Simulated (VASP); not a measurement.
All values below come from PBEsol GGA, VASP's PBE PAW potentials (set 64) (plane waves; VASP).

A VASP calculation is set up with these files.

**INCAR**
```
SYSTEM = KF
PREC = Accurate
ENCUT = 520
EDIFF = 1E-7
NELM = 100
ALGO = Normal
LREAL = .FALSE.
LASPH = .TRUE.
ISMEAR = 0
SIGMA = 0.01
GGA = PS
LWAVE = .FALSE.
LCHARG = .FALSE.
LOPTICS = .TRUE.
NBANDS = 36
NEDOS = 1001
CSHIFT = 0.1
```

**KPOINTS**
```
Automatic mesh
0
Gamma
11 11 11
0 0 0
```

### POSCAR
```
KF
3.7558470
  0.0000000000   0.7071067494   0.7071067494
  0.7071067494   0.0000000000   0.7071067494
  0.7071067494   0.7071067494   0.0000000000
K F
1 1
Direct
  0.0000000000   0.0000000000   0.0000000000
  0.5000000000   0.5000000000   0.5000000000
```

POTCAR, in this order: K_sv F (PBE.64 set). Program: vasp_std.

Output of the run:

OUTCAR:
```
 ion  position               nearest neighbor table
   1  0.000  0.000  0.000-   2 2.66   2 2.66   2 2.66   2 2.66   2 2.66   2 2.66
   2  0.500  0.500  0.500-   1 2.66   1 2.66   1 2.66   1 2.66   1 2.66   1 2.66
  LATTYP: Found a face centered cubic cell.
 ALAT       =     5.3115695272
 Subroutine PRICEL returns:
 Original cell was already a primitive cell.
 Subroutine GETGRP returns: Found 48 space group operations
The static configuration has the point symmetry O_h .
The dynamic configuration has the point symmetry O_h .
 Subroutine INISYM returns: Found 48 space group operations
 Subroutine IBZKPT returns following result:
 Found     56 irreducible k-points:

 Following reciprocal coordinates:
            Coordinates               Weight
  0.000000  0.000000  0.000000      1.000000
  0.090909  0.000000  0.000000      8.000000
  0.181818  0.000000  0.000000      8.000000
  0.272727  0.000000  0.000000      8.000000
  0.363636  0.000000  0.000000      8.000000
  0.454545  0.000000  0.000000      8.000000
  0.090909  0.090909  0.000000      6.000000
  0.181818  0.090909  0.000000     24.000000
  0.272727  0.090909  0.000000     24.000000
...
```

OSZICAR:
```
       N       E                     dE             d eps       ncg     rms          rms(c)
DAV:   1     0.136305802839E+03    0.13631E+03   -0.67219E+03  4040   0.434E+02
DAV:   2    -0.502542753752E+01   -0.14133E+03   -0.11865E+03  4808   0.155E+02
DAV:   3    -0.958412032990E+01   -0.45587E+01   -0.45209E+01  5308   0.264E+01
DAV:   4    -0.964093288535E+01   -0.56813E-01   -0.56770E-01  4736   0.278E+00
DAV:   5    -0.964170743307E+01   -0.77455E-03   -0.77452E-03  4804   0.306E-01    0.591E+00
DAV:   6    -0.856025198676E+01    0.10815E+01   -0.72894E-01  4704   0.589E+00    0.435E+00
DAV:   7    -0.852573597180E+01    0.34516E-01   -0.54571E-02  5104   0.101E+00    0.228E+00
DAV:   8    -0.851749189396E+01    0.82441E-02   -0.37513E-02  4820   0.903E-01    0.273E-01
DAV:   9    -0.851933398322E+01   -0.18421E-02   -0.18407E-03  5168   0.204E-01    0.122E-01
DAV:  10    -0.852004033574E+01   -0.70635E-03   -0.30588E-04  4664   0.952E-02    0.859E-02
DAV:  11    -0.852014499258E+01   -0.10466E-03   -0.50487E-05  4768   0.407E-02    0.346E-02
DAV:  12    -0.852016403918E+01   -0.19047E-04   -0.10129E-05  4544   0.164E-02    0.469E-03
DAV:  13    -0.852016473497E+01   -0.69580E-06   -0.88774E-07  5004   0.419E-03    0.104E-03
DAV:  14    -0.852016471346E+01    0.21513E-07   -0.54651E-08  4484   0.109E-03
   1 F= -.85201647E+01 E0= -.85201647E+01  d E =-.264689E-20
 imaginary and real dielectric function
```

OUTCAR:
```
------------------------ aborting loop because EDIFF is reached ----------------------------------------
  FORCE on cell =-STRESS in cart. coord.  units (eV):
  Direction    XX          YY          ZZ          XY          YZ          ZX
  --------------------------------------------------------------------------------------
  Total       -0.0092736     -0.0092736     -0.0092736     -0.0000000      0.0000000     -0.0000000
  in kB       -0.3965967     -0.3965967     -0.3965967     -0.0000000      0.0000000     -0.0000000
  external PRESSURE =      -0.3965967 kB  Pullay stress =       0.0000000 kB
  volume of cell :       37.46
      direct lattice vectors                 reciprocal lattice vectors
     0.000000000  2.655784764  2.655784764    -0.188268269  0.188268269  0.188268269
     2.655784764  0.000000000  2.655784764     0.188268269 -0.188268269  0.188268269
     2.655784764  2.655784764  0.000000000     0.188268269  0.188268269 -0.188268269
  FREE ENERGIE OF THE ION-ELECTRON SYSTEM (eV)
  ---------------------------------------------------
  free  energy   TOTEN  =        -8.5201647135 eV

  energy  without entropy=       -8.5201647135  energy(sigma->0) =       -8.52016471

 plasma frequency squared (from intraband transitions) (eV^2)
  --------------------------------------------------------------------------------------
       0.000       0.000      -0.000
       0.000       0.000      -0.000
      -0.000       0.000       0.000

 plasma frequency squared (from interband transitions, int dw w eps(2)(w)) (eV^2)
  --------------------------------------------------------------------------------------
     384.394       0.000      -0.000       0.000       0.000      -0.000
      -0.000      -0.000     384.394       0.000      -0.000      -0.000
       0.000       0.000      -0.000       0.000     384.394       0.000
```
(Selected blocks of OUTCAR.)

The compound is KF in the rock salt structure. It was relaxed first.
